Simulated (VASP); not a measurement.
# WSeS in VASP: single point with PBEsol+D3(BJ)

Aim: the single point of WSeS with PBEsol+D3(BJ).

Everything below comes from runs of VASP 6.6.1. Logs are shortened: lines on timing, memory, paths and dates and some standing lists are left out, and cuts for length are marked.

## Step 1: The cell of the first run

The cell holds a sheet with vacuum, 3 atoms: a = 3.181 Å, b = 3.181 Å, c = 30.200 Å, α = 90.00°, β = 90.00°, γ = 120.00°.

## Step 2: Single point, PBEsol+D3(BJ)

File INCAR:

```
SYSTEM = WSeS
PREC = Accurate ; ENCUT = 400
EDIFF = 1E-6 ; ISMEAR = 0
SIGMA = 0.03 ; LREAL = .False.
LASPH = .True. ; NELM = 120
ALGO = Normal ; ISIF = 2
LWAVE = .False. ; LCHARG = .True.
LDIPOL = .True. ; IDIPOL = 3
DIPOL = 0.5 0.5 0.284 ; GGA = PS
IVDW = 12 ; LELF = .True.
LVHAR = .True. ; LVACPOTAV = .True.
NBANDS = 20 ; GGA_COMPAT = .False.
NELMDL = -8
```

File KPOINTS:

```
Automatic mesh
0
Gamma
  12 12 1
  0 0 0
```

File POSCAR:

```
WSeS
1.0
    3.1812231619      0.0000000000      0.0000000000
   -1.5906115810      2.7550200733      0.0000000000
    0.0000000000      0.0000000000     30.1999999990
S W Se
1 1 1
Direct
    0.6666666667      0.3333333333      0.2310897967
    0.3333333333      0.6666666667      0.2820882604
    0.6666666667      0.3333333333      0.3388086979
```

Potentials or basis: VASP PAW PBE potentials, release 64 (S, W_sv, Se).

On the command line:

```bash
cat potpaw_PBE.64/S/POTCAR potpaw_PBE.64/W_sv/POTCAR potpaw_PBE.64/Se/POTCAR > POTCAR
mpirun -np 1 vasp_std > vasp.out
```

OUTCAR:

```text
SYSTEM = WSeS
   PREC = Accurate
   ENCUT = 400
   EDIFF = 1E-6
   ISMEAR = 0
   LREAL = .False.
   LASPH = .True.
   NELM = 120
   ISIF = 2
   GGA = PS
   IVDW = 12
   NELMDL = -8
 IVDW          = 12

 ion  position               nearest neighbor table
   1  0.667  0.333  0.231-   2 2.40   2 2.40   2 2.40
   2  0.333  0.667  0.282-   1 2.40   1 2.40   1 2.40   3 2.51   3 2.51   3 2.51
   3  0.667  0.333  0.339-   2 2.51   2 2.51   2 2.51

  LATTYP: Found a hexagonal cell.
 ALAT       =     3.1812231619
 C/A-ratio  =     9.4932038597

  Lattice vectors:

 A1 = (   3.1812231619,   0.0000000000,   0.0000000000)
 A2 = (  -1.5906115810,   2.7550200733,   0.0000000000)
 A3 = (   0.0000000000,   0.0000000000,  30.1999999990)

Analysis of symmetry for initial positions (statically):
=====================================================================
 Subroutine PRICEL returns:
 Original cell was already a primitive cell.

 Routine SETGRP: Setting up the symmetry group for a
 hexagonal supercell.

 Subroutine GETGRP returns: Found  6 space group operations
 (whereof  6 operations were pure point group operations)
 out of a pool of 24 trial point group operations.

The static configuration has the point symmetry C_3v.

Analysis of symmetry for dynamics (positions and initial velocities):
=====================================================================
 Subroutine PRICEL returns:
 Original cell was already a primitive cell.

 Routine SETGRP: Setting up the symmetry group for a
 hexagonal supercell.

 Subroutine GETGRP returns: Found  6 space group operations
 (whereof  6 operations were pure point group operations)
 out of a pool of 24 trial point group operations.

The dynamic configuration has the point symmetry C_3v.

 Subroutine INISYM returns: Found  6 space group operations
 (whereof  6 operations are pure point group operations),
 and found     1 'primitive' translations

----------------------------------------------------------------------------------------

                                     Primitive cell

  volume of cell :     264.6829

  direct lattice vectors                    reciprocal lattice vectors
     3.181223162  0.000000000  0.000000000     0.314344499  0.181486881  0.000000000
    -1.590611581  2.755020073  0.000000000     0.000000000  0.362973762  0.000000000
     0.000000000  0.000000000 30.199999999     0.000000000  0.000000000  0.033112583

  length of vectors
     3.181223162  3.181223162 30.199999999     0.362973762  0.362973762  0.033112583
[... 79 lines left out ...]
   EDIFFG = 0.1E-04   stopping-criterion for IOM
   NSW    =      0    number of steps for IOM
   IBRION =     -1    ionic relax: 0-MD 1-quasi-New 2-CG
   NFREE  =      0    steps in history (QN), initial steepest desc. (CG)
   ISIF   =      2    stress and relaxation
   ISYM   =      2    0-nonsym 1-usesym 2-fastsym
   POTIM  = 0.5000    time-step for ionic-motion
   TEBEG  =    0.0;   TEEND  =   0.0 temperature during run
   PSTRESS=    0.0 pullay stress
   NELECT =      26.0000    total number of electrons
   NUPDOWN=      -1.0000    fix difference up-down
   EMIN   =  10.00;   EMAX   =-10.00  energy-range for DOS
   EFERMI =   0.00;   METHOD = LEGACY
   ISMEAR =     0;   SIGMA  =   0.03  broadening in eV -4-tet -1-fermi 0-gaus
   EFERMI_NEDOS =   21; number of points for ismear=-14 and -15
   IALGO  =     38    algorithm
   IMIX   =      4    mixing-type and parameters
     AMIX     =   0.40;   BMIX     =  1.00
     AMIX_MAG =   1.60;   BMIX_MAG =  1.00
  volume/ion in A,a.u.               =      88.23       595.39
  Fermi-wavevector in a.u.,A,eV,Ry     =   0.755366  1.427434  7.763179  0.570578
  Thomas-Fermi vector in A             =   1.853244
   LORBIT       =      0    0 simple, 1 ext, 2 COOP (PROOUT), +10 PAW based schemes
   GGA     = PS    functional components
   LHFCALC =     F    Hartree Fock is set to
   AEXX    =    0.0000 exact exchange contribution
   IVDW    =    12    specifies the selected vdW correction
   LEPSILON=     F    determine dielectric tensor
   LRPA    =     F    only Hartree local field effects (RPA)
 non-spin polarized calculation
 Gauss-broadening in eV      SIGMA  =   0.03
  energy-cutoff  :      400.00
  volume of cell :      264.68
 maximum number of plane-waves:      4846
 NGX is ok and might be reduce to    24
   NGX = 11   NGY = 11   NGZ = 99

 number of electron      25.9999998 magnetization

 dipolmoment           0.000000      0.000000     -0.033143 electrons x Angstroem

 Free energy of the ion-electron system (eV)
  ---------------------------------------------------
  ext. energy  EPLUGINS =         0.00000000
  ---------------------------------------------------
  free energy    TOTEN  =       -24.20518859 eV

  energy without entropy =      -24.20518859  energy(sigma->0) =      -24.20518859

 E-fermi :  -2.6000     XC(G=0):  -2.6781

 val. band max:       -2.9149668088   @ k =   0.3333   0.3333   0.0000
 cond. band min:      -1.1198758087   @ k =   0.1667   0.1667   0.0000
 fundamental gap:      1.7950910002
 Fermi energy:        -2.5999847433

 k-point     1 :       0.0000    0.0000    0.0000
  band No.  band energies     occupation
      1     -76.7743      2.00000
      2     -41.0695      2.00000
      3     -40.8656      2.00000
      4     -40.8656      2.00000
      5     -17.9283      2.00000
      6     -16.3501      2.00000
[... 426 lines left out ...]
     19       4.0644      0.00000
     20       6.2644      0.00000

------------------------ aborting loop because EDIFF is reached ----------------------------------------

 Edisp (eV)   -0.81710

 E8    (eV) :    -0.5611

  FORCE on cell =-STRESS in cart. coord.  units (eV):
  Direction    XX          YY          ZZ          XY          YZ          ZX
  --------------------------------------------------------------------------------------
  -------------------------------------------------------------------------------------
  Total       0.08916     0.08916     0.12301    -0.00000     0.00000    -0.00000
  in kB       0.53972     0.53972     0.74463    -0.00000     0.00000    -0.00000
  external pressure =        0.61 kB  Pullay stress =        0.00 kB

 VOLUME and BASIS-vectors are now :
 -----------------------------------------------------------------------------
  energy-cutoff  :      400.00
  volume of cell :      264.68
      direct lattice vectors                 reciprocal lattice vectors
     3.181223162  0.000000000  0.000000000     0.314344499  0.181486881  0.000000000
    -1.590611581  2.755020073  0.000000000     0.000000000  0.362973762  0.000000000
     0.000000000  0.000000000 30.199999999     0.000000000  0.000000000  0.033112583

 POSITION                                       TOTAL-FORCE (eV/Angst)
 -----------------------------------------------------------------------------------
      1.59061      0.91834      6.97891        -0.000000      0.000000     -0.025355
     -0.00000      1.83668      8.51907         0.000000     -0.000000     -0.039733
      1.59061      0.91834     10.23202        -0.000000      0.000000      0.065088
 -----------------------------------------------------------------------------------
    total drift:                                0.000000     -0.000000     -0.000557

  FREE ENERGIE OF THE ION-ELECTRON SYSTEM (eV)
  ---------------------------------------------------
  free  energy   TOTEN  =       -25.0222851441 eV

  energy  without entropy=      -25.0222851441  energy(sigma->0) =      -25.02228514

 vacuum level on the upper side and lower side of the slab         2.162         2.847
```

OSZICAR:

```text
N       E                     dE             d eps       ncg     rms          rms(c)
DAV:   1     0.159200698915E+03    0.15920E+03   -0.11702E+04   920   0.804E+02
DAV:   2    -0.101701620402E+02   -0.16937E+03   -0.16418E+03  1072   0.202E+02
DAV:   3    -0.251245759290E+02   -0.14954E+02   -0.14891E+02  1064   0.611E+01
[... 19 lines left out ...]
DAV:  23    -0.242051752245E+02   -0.59122E-05   -0.30372E-07   816   0.206E-03    0.612E-04
DAV:  24    -0.242051821354E+02   -0.69109E-05   -0.14957E-07   724   0.109E-03    0.556E-04
DAV:  25    -0.242051853307E+02   -0.31953E-05   -0.49276E-08   672   0.584E-04    0.293E-04
DAV:  26    -0.242051879307E+02   -0.26000E-05   -0.58649E-08   708   0.558E-04    0.225E-04
DAV:  27    -0.242051885910E+02   -0.66034E-06   -0.55072E-09   580   0.235E-04
   1 F= -.25022285E+02 E0= -.25022285E+02  d E =-.313112E-51
```

It took 2.6 min on 1 thread of Intel Xeon (Emerald Rapids), shared host; peak memory 0.37 GiB.

What came out:

| Property | Result |
| --- | --- |
| Free energy | -25.0223 eV |
| Largest force | 0.065 eV/Å |
| Band gap on the k mesh | 1.80 eV (least direct gap 1.94 eV) |
| Dispersion energy per atom | -0.272 eV |

Forces on the atoms (eV/Å):
```
S    0.000  0.000 -0.025
W    0.000  0.000 -0.040
Se   0.000  0.000  0.065
```

Caveat: the PAW data sets were made with another functional, which shifts forces and pressure a little; spin-orbit coupling is left out, which moves the levels of the heavy elements.
